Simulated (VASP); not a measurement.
These are LDA (Ceperley-Alder, Perdew-Zunger), VASP's LDA PAW potentials (set 64) (plane waves; VASP) values and carry that method's errors.

Input for VASP

### INCAR
```
ALGO=Normal
EDIFF=1E-7
ENCUT=520
ISIF=2
ISMEAR=1
ISPIN=2
LASPH=T
LCHARG=F
LMAXMIX=4
LORBIT=10
LREAL=F
LWAVE=F
MAGMOM=-0.0 3*0.2
NELM=100
PREC=Accurate
SIGMA=0.1
SYSTEM=Ni3Al
```

File KPOINTS:
```
kpoints
0
gamma
 9 9 9
0 0 0
```

**POSCAR**
```
Ni3Al
1
    3.5168884212     0.0000000000     0.0000000000
    0.0000000000     3.5168884212     0.0000000000
    0.0000000000     0.0000000000     3.5168884212
Al Ni
1 3
Direct
  0.0000000000   0.0000000000   0.0000000000
  0.0000000000   0.5000000000   0.5000000000
  0.5000000000   0.0000000000   0.5000000000
  0.5000000000   0.5000000000   0.0000000000
```

POTCAR, in this order: Al Ni (LDA.64 set). Program: vasp_std.

Output of the run:

### OSZICAR
```
       N       E                     dE             d eps       ncg     rms          rms(c)
DAV:   1     0.189880798766E+03    0.18988E+03   -0.14793E+04  2808   0.214E+03
DAV:   2    -0.193361230366E+02   -0.20922E+03   -0.20224E+03  2800   0.372E+02
DAV:   3    -0.299451034703E+02   -0.10609E+02   -0.96919E+01  2992   0.113E+02
DAV:   4    -0.302120223558E+02   -0.26692E+00   -0.26383E+00  3176   0.163E+01
DAV:   5    -0.302196358662E+02   -0.76135E-02   -0.76083E-02  3400   0.258E+00    0.201E+01
DAV:   6    -0.310042612106E+02   -0.78463E+00   -0.76162E+01  3152   0.146E+02    0.206E+01
DAV:   7    -0.258633835627E+02    0.51409E+01   -0.21397E+01  3092   0.778E+01    0.244E+00
DAV:   8    -0.258318629597E+02    0.31521E-01   -0.50054E-01  3068   0.607E+00    0.146E+00
DAV:   9    -0.258025012114E+02    0.29362E-01   -0.47431E-02  3728   0.313E+00    0.331E-01
DAV:  10    -0.258012131171E+02    0.12881E-02   -0.15916E-03  3152   0.413E-01    0.170E-01
DAV:  11    -0.258009289120E+02    0.28421E-03   -0.31873E-04  3556   0.201E-01    0.147E-01
DAV:  12    -0.258009798099E+02   -0.50898E-04   -0.48121E-05  3400   0.951E-02    0.126E-01
DAV:  13    -0.258011599132E+02   -0.18010E-03   -0.12668E-04  3356   0.187E-01    0.150E-01
DAV:  14    -0.258007589282E+02    0.40099E-03   -0.87836E-04  3224   0.529E-01    0.107E-01
DAV:  15    -0.258005964334E+02    0.16249E-03   -0.13246E-03  3360   0.591E-01    0.348E-02
DAV:  16    -0.258005993342E+02   -0.29008E-05   -0.89611E-05  3060   0.147E-01    0.202E-02
DAV:  17    -0.258005955835E+02    0.37507E-05   -0.26874E-05  3468   0.716E-02    0.119E-02
DAV:  18    -0.258005957340E+02   -0.15048E-06   -0.17678E-06  2912   0.146E-02    0.101E-02
DAV:  19    -0.258005942616E+02    0.14724E-05   -0.11703E-05  3372   0.614E-02    0.303E-03
DAV:  20    -0.258005942987E+02   -0.37124E-07   -0.15246E-06  3104   0.238E-02    0.149E-03
DAV:  21    -0.258005942727E+02    0.26017E-07   -0.14512E-07  1608   0.767E-03
   1 F= -.25800594E+02 E0= -.25800416E+02  d E =-.535197E-03  mag=     0.0001
```

### OUTCAR
```
------------------------ aborting loop because EDIFF is reached ----------------------------------------
  FORCE on cell =-STRESS in cart. coord.  units (eV):
  Direction    XX          YY          ZZ          XY          YZ          ZX
  --------------------------------------------------------------------------------------
  Total       -1.7361215     -1.7361215     -1.7361215     -0.0000000     -0.0000000     -0.0000000
  in kB      -63.9462285    -63.9462285    -63.9462285     -0.0000000     -0.0000000     -0.0000000
  external PRESSURE =     -63.9462285 kB  Pullay stress =       0.0000000 kB
  volume of cell :       43.50
      direct lattice vectors                 reciprocal lattice vectors
     3.516888421  0.000000000  0.000000000     0.284342259  0.000000000  0.000000000
     0.000000000  3.516888421  0.000000000     0.000000000  0.284342259  0.000000000
     0.000000000  0.000000000  3.516888421     0.000000000  0.000000000  0.284342259
 POSITION                                       TOTAL-FORCE (eV/Angst)
 -----------------------------------------------------------------------------------
      0.00000      0.00000      0.00000         0.000000      0.000000      0.000000
      0.00000      1.75844      1.75844         0.000000      0.000000      0.000000
      1.75844      0.00000      1.75844         0.000000      0.000000      0.000000
      1.75844      1.75844      0.00000         0.000000      0.000000      0.000000
 -----------------------------------------------------------------------------------
    total drift:                                0.000000      0.000000      0.000000
  FREE ENERGIE OF THE ION-ELECTRON SYSTEM (eV)
  ---------------------------------------------------
  free  energy   TOTEN  =       -25.8005942727 eV

  energy  without entropy=      -25.8000590755  energy(sigma->0) =      -25.80041587

 total charge

# of ion       s       p       d       tot
------------------------------------------
    1        0.415   0.410   0.000   0.825
    2        0.512   0.547   8.417   9.476
    3        0.512   0.547   8.417   9.476
    4        0.512   0.547   8.417   9.476
--------------------------------------------------
tot          1.952   2.050  25.251  29.253

 magnetization (x)

# of ion       s       p       d       tot
------------------------------------------
    1        0.000   0.000   0.000   0.000
    2        0.000   0.000  -0.000  -0.000
    3        0.000   0.000  -0.000  -0.000
    4        0.000   0.000  -0.000  -0.000
--------------------------------------------------
tot          0.000   0.000  -0.000  -0.000
```
(Selected blocks of OUTCAR.)

File OUTCAR:
```
 val. band max:        9.6631872974   @ k =   0.2222   0.2222   0.1111

 cond. band min:       9.6705052210   @ k =   0.3333   0.3333   0.3333


 Fermi energy:         9.6637724220

 spin component 1

 k-point     1 :       0.0000    0.0000    0.0000
  band No.  band energies     occupation
      1      -0.4566      1.00000
      2       5.2559      1.00000
      3       5.9774      1.00000
      4       5.9774      1.00000
      5       6.3784      1.00000
      6       6.3784      1.00000
      7       6.3784      1.00000
      8       8.3859      1.00000
      9       8.3859      1.00000
     10       8.3859      1.00000
     11       9.2490      1.00000
     12       9.2490      1.00000
     13       9.6047      0.91577
     14       9.8476     -0.01301
     15       9.8476     -0.01301
     16       9.8476     -0.01301
     17      10.6019     -0.00000
     18      10.6019     -0.00000
     19      10.6019     -0.00000
     20      16.5622      0.00000

 k-point     2 :       0.1111    0.0000    0.0000
  band No.  band energies     occupation
      1      -0.3019      1.00000
      2       5.3023      1.00000
      3       5.8840      1.00000
      4       6.0770      1.00000
      5       6.4035      1.00000
      6       6.4035      1.00000
      7       6.4162      1.00000
      8       8.2977      1.00000
      9       8.2977      1.00000
     10       8.3441      1.00000
     11       9.1526      1.00000
     12       9.2507      1.00000
     13       9.4842      1.01460
     14       9.4842      1.01460
     15       9.5458      1.03513
     16       9.8477     -0.01295
     17      10.0354     -0.00000
     18      11.1646     -0.00000
     19      11.1646     -0.00000
     20      16.5462      0.00000

 k-point     3 :       0.2222    0.0000    0.0000
  band No.  band energies     occupation
      1       0.1557      1.00000
      2       5.1869      1.00000
      3       5.7379      1.00000
...
```

The compound is Ni3Al in the L1_2 structure. This cell is one point of a volume scan, at 1.03 of the reference volume.
